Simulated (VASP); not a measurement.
System: CH3-terminated Si(111).

The cell holds 15 atoms: 10 Si, 4 H and 1 C. Its edges and angles: a = 3.868 Å, b = 3.868 Å, c = 33.131 Å, α = 90.0°, β = 90.0°, γ = 60.0°. It derives from Si. Vacuum lies along c.

```
Si H C
1.0
     3.86765    0.00000    0.00000
     1.93383    3.34948    0.00000
     0.00000    0.00000   33.13118
Si H C
10 4 1
Direct
  0.33333 0.33333 0.28670
  0.66667 0.66667 0.30962
  0.66667 0.66667 0.38094
  0.00000 0.00000 0.40465
  0.00000 0.00000 0.47605
  0.33333 0.33333 0.49967
  0.33333 0.33333 0.57096
  0.66667 0.66667 0.59458
  0.66667 0.66667 0.66578
  0.00000 0.00000 0.68992
  0.33333 0.33333 0.24126
  0.84764 0.30472 0.76004
  0.84764 0.84764 0.76004
  0.30472 0.84764 0.76004
  0.00000 0.00000 0.74799
```

Level of theory: PBE; plane waves and PAW (Si, H, C), in VASP 6.6.1. Settings: PAW datasets (Si, H, C), PAW release PBE 64, 9×9×1 k-mesh, ENCUT 440 eV, ISMEAR 0, SIGMA 0.03 eV. The bulk edges are read on a mesh, so a band minimum between its points makes the gap too large and the affinity too small. Semilocal band edges put the valence top too high and the gap too small.

Q: What does the calculation give for the electronic bands?

The 48 valence electrons fill 24 bands exactly, which allows a gap. The path shows an indirect gap of 0.88 eV (valence top at Γ, conduction bottom between Γ and M). The least direct gap is 1.55 eV.

Electronic bands along the path, in eV, zero at the valence-band top; v1 is the highest filled band, c1 the lowest empty one:

| point | v4 | v3 | v2 | v1 | c1 | c2 | c3 | c4 |
| --- | --- | --- | --- | --- | --- | --- | --- | --- |
| Γ | -0.23 | -0.23 | 0.00 | 0.00 | 1.55 | 1.68 | 1.90 | 2.25 |
| 0.54 of the way | -1.49 | -1.07 | -1.06 | -0.76 | 1.28 | 1.55 | 1.94 | 2.26 |
| M | -1.97 | -1.53 | -1.52 | -1.21 | 0.89 | 1.17 | 1.31 | 1.62 |
| 0.54 of the way | -2.63 | -2.48 | -1.95 | -1.62 | 1.55 | 2.56 | 2.65 | 2.72 |
| K | -2.44 | -2.25 | -2.23 | -2.10 | 2.05 | 2.11 | 2.22 | 3.09 |
| 0.46 of the way | -2.05 | -1.97 | -1.72 | -0.90 | 2.26 | 2.33 | 3.00 | 3.14 |
| Γ | -0.23 | -0.23 | 0.00 | 0.00 | 1.55 | 1.68 | 1.90 | 2.25 |

Of the projections kept (Si, H, C), the largest for each band there; the rest of the weight can lie on other orbitals:

| point | v4 | v3 | v2 | v1 | c1 | c2 | c3 | c4 |
| --- | --- | --- | --- | --- | --- | --- | --- | --- |
| Γ | Si 0.98 | Si 0.98 | Si 0.99 | Si 0.99 | Si 0.97 | Si 0.96 | Si 0.95 | Si 0.96 |
| M | Si 0.98 | Si 0.98 | Si 0.93 | Si 0.99 | Si 0.99 | Si 0.99 | Si 0.92 | Si 0.98 |
| K | Si 0.98 | Si 0.98 | Si 0.97 | Si 0.98 | Si 0.91 | Si 0.91 | Si 0.99 | Si 0.83 |
| Γ | Si 0.98 | Si 0.98 | Si 0.99 | Si 0.99 | Si 0.97 | Si 0.96 | Si 0.95 | Si 0.96 |

Wall times in the study that this comes from, which may hold more runs than are used here (VASP, PBE, cutoff 440 eV), all on 4 MPI ranks of AMD EPYC 7R43 (Zen 3), shared host:

| run | formula | atoms | k-mesh | wall time |
| --- | --- | --- | --- | --- |
| relaxation of atoms | Si10H4C | 15 | 9×9×1 | 5.9 min |
| SCF and bands | Si10H4C | 15 | 9×9×1 | 3.2 min |
| cell relaxation | Si | 2 | 6×6×6 | 4 s |
| SCF | Si | 2 | 14×14×14 | 3.4 s |

[Lines on the potential files, build, host, timing and source positions are cut from VASP's logs without a mark.]

[Logs are printed without paths, hosts, clocks, repeated set-up lines and the standing remarks that a program may print on its own settings, such as how far it seeks lower states.]

[Hosts, paths, dates, database ids (printed as entryN), source tags and the programs' standing remarks are cut or masked in the printed files.]

[Runs that stopped without an error message from VASP are left out.]

[In band tables of VASP the shares of atoms and orbitals are scaled to a sum of 1 inside the atoms' spheres.]
